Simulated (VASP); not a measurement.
OSZICAR of a VASP run on Cd (hcp):

**OSZICAR**
```
...
DAV:   4    -0.144166794617E+01    0.55029E-04   -0.90390E-05  3536   0.102E-01    0.130E-02
DAV:   5    -0.144166868957E+01   -0.74340E-06   -0.96362E-06  3416   0.390E-02
   7 F= -.13137824E+00 E0= -.13137337E+00  d E =-.137686E-02
       N       E                     dE             d eps       ncg     rms          rms(c)
DAV:   1    -0.144190605295E+01   -0.23811E-03   -0.28269E-03  3192   0.495E-01    0.407E-02
DAV:   2    -0.144186687808E+01    0.39175E-04   -0.30794E-05  3312   0.860E-02    0.228E-02
DAV:   3    -0.144184866823E+01    0.18210E-04   -0.23936E-05  3312   0.537E-02    0.731E-03
DAV:   4    -0.144184820841E+01    0.45982E-06   -0.30572E-06  2952   0.211E-02
   8 F= -.13143554E+00 E0= -.13142912E+00  d E =-.572921E-04
       N       E                     dE             d eps       ncg     rms          rms(c)
DAV:   1    -0.144289248484E+01   -0.10438E-02   -0.25471E-02  3192   0.148E+00    0.118E-01
DAV:   2    -0.144254756126E+01    0.34492E-03   -0.26115E-04  3304   0.252E-01    0.663E-02
DAV:   3    -0.144238615408E+01    0.16141E-03   -0.21690E-04  3288   0.162E-01    0.218E-02
DAV:   4    -0.144238458119E+01    0.15729E-05   -0.26844E-05  3592   0.635E-02    0.116E-02
DAV:   5    -0.144238456371E+01    0.17480E-07   -0.68574E-07  1752   0.113E-02
   9 F= -.13160755E+00 E0= -.13160003E+00  d E =-.229307E-03
       N       E                     dE             d eps       ncg     rms          rms(c)
DAV:   1    -0.144548924197E+01   -0.31047E-02   -0.10196E-01  3192   0.297E+00    0.236E-01
DAV:   2    -0.144410020551E+01    0.13890E-02   -0.10638E-03  3288   0.506E-01    0.133E-01
DAV:   3    -0.144345297374E+01    0.64723E-03   -0.86893E-04  3328   0.322E-01    0.436E-02
DAV:   4    -0.144344756118E+01    0.54126E-05   -0.10682E-04  3552   0.126E-01    0.232E-02
DAV:   5    -0.144344731397E+01    0.24721E-06   -0.28306E-06  2944   0.227E-02
  10 F= -.13195214E+00 E0= -.13194577E+00  d E =-.573895E-03
       N       E                     dE             d eps       ncg     rms          rms(c)
DAV:   1    -0.145369362871E+01   -0.10246E-01   -0.40666E-01  3176   0.593E+00    0.472E-01
DAV:   2    -0.144810154789E+01    0.55921E-02   -0.42817E-03  3280   0.100E+00    0.266E-01
DAV:   3    -0.144549900935E+01    0.26025E-02   -0.35342E-03  3304   0.642E-01    0.866E-02
DAV:   4    -0.144548202754E+01    0.16982E-04   -0.42136E-04  3552   0.251E-01    0.471E-02
DAV:   5    -0.144548061490E+01    0.14126E-05   -0.10623E-05  3440   0.438E-02    0.155E-02
DAV:   6    -0.144547950473E+01    0.11102E-05   -0.34258E-06  2776   0.254E-02    0.271E-03
DAV:   7    -0.144547952208E+01   -0.17354E-07   -0.36265E-08  1592   0.213E-03
  11 F= -.13258999E+00 E0= -.13263056E+00  d E =-.121174E-02
       N       E                     dE             d eps       ncg     rms          rms(c)
DAV:   1    -0.148190602306E+01   -0.36427E-01   -0.16161E+00  3152   0.118E+01    0.946E-01
DAV:   2    -0.145873029843E+01    0.23176E-01   -0.17667E-02  3232   0.196E+00    0.532E-01
DAV:   3    -0.144791615122E+01    0.10814E-01   -0.15012E-02  3320   0.129E+00    0.175E-01
DAV:   4    -0.144785249102E+01    0.63660E-04   -0.16834E-03  3512   0.501E-01    0.993E-02
DAV:   5    -0.144784548882E+01    0.70022E-05   -0.39891E-05  3400   0.844E-02    0.297E-02
DAV:   6    -0.144784249870E+01    0.29901E-05   -0.12955E-05  3456   0.491E-02    0.588E-03
DAV:   7    -0.144784252397E+01   -0.25264E-07   -0.14007E-07  1648   0.409E-03
  12 F= -.13233127E+00 E0= -.13252250E+00  d E =-.953022E-03
       N       E                     dE             d eps       ncg     rms          rms(c)
DAV:   1    -0.146177213253E+01   -0.13930E-01   -0.72264E-01  3200   0.788E+00    0.628E-01
DAV:   2    -0.145148802364E+01    0.10284E-01   -0.71659E-03  3184   0.127E+00    0.356E-01
DAV:   3    -0.144659568572E+01    0.48923E-02   -0.71221E-03  3312   0.913E-01    0.113E-01
DAV:   4    -0.144662084011E+01   -0.25154E-04   -0.77321E-04  3424   0.360E-01    0.661E-02
DAV:   5    -0.144661790517E+01    0.29349E-05   -0.18211E-05  3424   0.590E-02    0.227E-02
DAV:   6    -0.144661750154E+01    0.40364E-06   -0.64216E-06  3360   0.346E-02
  13 F= -.13284011E+00 E0= -.13293970E+00  d E =-.146187E-02
       N       E                     dE             d eps       ncg     rms          rms(c)
DAV:   1    -0.144654775749E+01    0.70148E-04   -0.65325E-02  3208   0.292E+00    0.319E-01
DAV:   2    -0.144462084553E+01    0.19269E-02   -0.44872E-03  3272   0.942E-01    0.117E-01
DAV:   3    -0.144435217278E+01    0.26867E-03   -0.32834E-04  3432   0.206E-01    0.824E-02
DAV:   4    -0.144428527173E+01    0.66901E-04   -0.10692E-04  3296   0.107E-01    0.129E-02
DAV:   5    -0.144428639128E+01   -0.11195E-05   -0.11308E-05  3456   0.434E-02    0.716E-03
DAV:   6    -0.144428656018E+01   -0.16891E-06   -0.33805E-07  1664   0.736E-03
  14 F= -.13347382E+00 E0= -.13358562E+00  d E =-.633714E-03
       N       E                     dE             d eps       ncg     rms          rms(c)
DAV:   1    -0.144503513003E+01   -0.74874E-03   -0.11997E-01  3200   0.396E+00    0.433E-01
DAV:   2    -0.144148404107E+01    0.35511E-02   -0.82581E-03  3272   0.128E+00    0.158E-01
DAV:   3    -0.144098374924E+01    0.50029E-03   -0.60875E-04  3448   0.281E-01    0.111E-01
DAV:   4    -0.144085580108E+01    0.12795E-03   -0.19906E-04  3264   0.145E-01    0.176E-02
DAV:   5    -0.144085763681E+01   -0.18357E-05   -0.20760E-05  3440   0.589E-02    0.983E-03
DAV:   6    -0.144085785856E+01   -0.22175E-06   -0.61658E-07  1632   0.993E-03
  15 F= -.13405590E+00 E0= -.13418743E+00  d E =-.121579E-02
       N       E                     dE             d eps       ncg     rms          rms(c)
DAV:   1    -0.144973083853E+01   -0.88732E-02   -0.48219E-01  3224   0.794E+00    0.860E-01
DAV:   2    -0.143548525192E+01    0.14246E-01   -0.33189E-02  3264   0.257E+00    0.316E-01
DAV:   3    -0.143345652046E+01    0.20287E-02   -0.24752E-03  3464   0.565E-01    0.220E-01
DAV:   4    -0.143292692025E+01    0.52960E-03   -0.80452E-04  3240   0.289E-01    0.353E-02
DAV:   5    -0.143293317818E+01   -0.62579E-05   -0.80570E-05  3472   0.117E-01    0.200E-02
DAV:   6    -0.143293369996E+01   -0.52179E-06   -0.22645E-06  2560   0.188E-02
  16 F= -.13415562E+00 E0= -.13439706E+00  d E =-.131551E-02
       N       E                     dE             d eps       ncg     rms          rms(c)
DAV:   1    -0.144121994262E+01   -0.82868E-02   -0.11952E-01  3216   0.397E+00    0.437E-01
DAV:   2    -0.143772334460E+01    0.34966E-02   -0.81566E-03  3280   0.127E+00    0.161E-01
DAV:   3    -0.143721799517E+01    0.50535E-03   -0.59856E-04  3472   0.280E-01    0.114E-01
DAV:   4    -0.143706482857E+01    0.15317E-03   -0.19518E-04  3232   0.143E-01    0.175E-02
DAV:   5    -0.143706536275E+01   -0.53418E-06   -0.21051E-05  3472   0.582E-02    0.934E-03
DAV:   6    -0.143706499971E+01    0.36304E-06   -0.67893E-07  1656   0.105E-02
  17 F= -.13429704E+00 E0= -.13448610E+00  d E =-.145693E-02
       N       E                     dE             d eps       ncg     rms          rms(c)
DAV:   1    -0.143652725418E+01    0.53811E-03   -0.31610E-03  3232   0.644E-01    0.710E-02
DAV:   2    -0.143643116555E+01    0.96089E-04   -0.21806E-04  3256   0.208E-01    0.260E-02
DAV:   3    -0.143641861303E+01    0.12553E-04   -0.16128E-05  3472   0.458E-02    0.183E-02
DAV:   4    -0.143641683419E+01    0.17788E-05   -0.52122E-06  3168   0.234E-02    0.285E-03
DAV:   5    -0.143641696198E+01   -0.12779E-06   -0.54980E-07  1584   0.961E-03
  18 F= -.13430075E+00 E0= -.13450143E+00  d E =-.146064E-02
       N       E                     dE             d eps       ncg     rms          rms(c)
DAV:   1    -0.143587373833E+01    0.54310E-03   -0.12077E-02  3192   0.118E+00    0.124E-01
DAV:   2    -0.143556613607E+01    0.30760E-03   -0.63237E-04  3360   0.357E-01    0.500E-02
DAV:   3    -0.143551248281E+01    0.53653E-04   -0.59172E-05  3376   0.855E-02    0.331E-02
DAV:   4    -0.143550082320E+01    0.11660E-04   -0.21445E-05  3520   0.486E-02    0.618E-03
DAV:   5    -0.143550110491E+01   -0.28170E-06   -0.22449E-06  2296   0.188E-02
  19 F= -.13444901E+00 E0= -.13463090E+00  d E =-.148256E-03
       N       E                     dE             d eps       ncg     rms          rms(c)
DAV:   1    -0.143489801914E+01    0.60280E-03   -0.16246E-02  3192   0.137E+00    0.143E-01
DAV:   2    -0.143448756664E+01    0.41045E-03   -0.84510E-04  3352   0.413E-01    0.577E-02
DAV:   3    -0.143441554248E+01    0.72024E-04   -0.79101E-05  3368   0.989E-02    0.384E-02
DAV:   4    -0.143439942213E+01    0.16120E-04   -0.28759E-05  3528   0.563E-02    0.720E-03
DAV:   5    -0.143439977059E+01   -0.34846E-06   -0.30315E-06  2864   0.218E-02
  20 F= -.13458090E+00 E0= -.13474372E+00  d E =-.280148E-03
       N       E                     dE             d eps       ncg     rms          rms(c)
DAV:   1    -0.143407334310E+01    0.32608E-03   -0.65065E-02  3192   0.274E+00    0.285E-01
DAV:   2    -0.143243374659E+01    0.16396E-02   -0.33944E-03  3360   0.828E-01    0.116E-01
DAV:   3    -0.143214151546E+01    0.29223E-03   -0.31771E-04  3384   0.199E-01    0.767E-02
DAV:   4    -0.143207041283E+01    0.71103E-04   -0.11524E-04  3504   0.113E-01    0.144E-02
DAV:   5    -0.143207141589E+01   -0.10031E-05   -0.12168E-05  3472   0.438E-02    0.757E-03
DAV:   6    -0.143207152345E+01   -0.10756E-06   -0.29308E-07  1576   0.696E-03
  21 F= -.13472130E+00 E0= -.13485956E+00  d E =-.420547E-03
```

Which electronic solver shows in the log?

It is blocked Davidson (ALGO = Normal, or the opening steps of other solvers). The INCAR had ALGO = Normal.

Can the final energy be trusted as converged?

The calculation finished and met its thresholds. It stopped with EDIFF = 1E-6, NELM = 100, NSW = 40 and EDIFFG = -0.02 after 21 ionic steps (PBE GGA, plane waves, VASP's PBE PAW potentials (set 64)).

The compound is Cd in the hcp structure. This run relaxes it under an external pressure of 5 GPa. Symmetry was kept, so distortions that lower it aren't found.
